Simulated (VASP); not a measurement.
Al6Ir:

```
CELL_PARAMETERS angstrom
3.63700 2.09982 2.24500
-3.63700 2.09982 2.24500
0.00000 -4.19965 2.24500
ATOMIC_POSITIONS crystal
Al 0.57140 0.28570 0.14290
Al 0.28570 0.14290 0.57140
Al 0.14290 0.57140 0.28570
Al 0.85710 0.42860 0.71430
Al 0.42860 0.71430 0.85710
Al 0.71430 0.85710 0.42860
Ir 0.00000 0.00000 0.00000
```

The cell was built by a generator and needn't be a form met in nature.

```yaml
Program: VASP 6.6.1
Task: relaxation of cell and atoms
Functional: PBE
Potentials_or_basis: VASP PAW PBE potentials, release 64 (Al, Ir)
Cutoff: 520 eV
k_mesh: 4 × 4 × 4
Occupations: gaussian, width 0.15 eV
Spin: no spin polarisation
```

At the start: pressure 3.9 GPa; volume 14.70 Å³/atom.

How do energy, volume and symmetry change on relaxing?

Over 6 steps the energy falls by 13.4 meV/atom and the volume is 15.21 Å³/atom (+3.5 %); space group R-3 (No. 148, to 0.05 Å).

Step by step:
| step | energy change (eV) | largest force (eV/Å) | pressure (GPa) | volume (Å³) |
| --- | --- | --- | --- | --- |
| 1 | 0.0000 | 0.3527 | 3.88 | 102.87 |
| 2 | -0.0573 | 0.2404 | -2.31 | 108.26 |
| 3 | -0.0636 | 0.2641 | -0.86 | 106.96 |
| 4 | -0.0832 | 0.1476 | -0.45 | 106.69 |
| 5 | -0.0907 | 0.1024 | 0.07 | 106.40 |
| 6 | -0.0939 | 0.0680 | 0.10 | 106.47 |

Final structure:
```xyz
7
Lattice="3.6753 2.1219 2.2754 -3.6753 2.1219 2.2754 0.0000 -4.2439 2.2754" Properties=species:S:1:pos:R:3 pbc="T T T"
Al    1.0723    1.1764    2.2530
Al    0.4826   -1.5168    2.2530
Al   -1.5549    0.3404    2.2530
Al    1.5549   -0.3404    4.5732
Al   -1.0723   -1.1764    4.5732
Al   -0.4826    1.5168    4.5732
Ir    0.0000    0.0000    6.8262
```

Caveat: the relaxation stopped at a loose force limit of 0.08 eV/Å, so its end isn't a converged minimum.

The PBE cell relaxation behind this (7 atoms in its input) needed 44 s of wall time on one MPI rank of Intel Xeon Platinum 8488C (Sapphire Rapids). Command: `mpirun -np 1 vasp_std > vasp.out`. The host was shared with other jobs, which can slow a run.
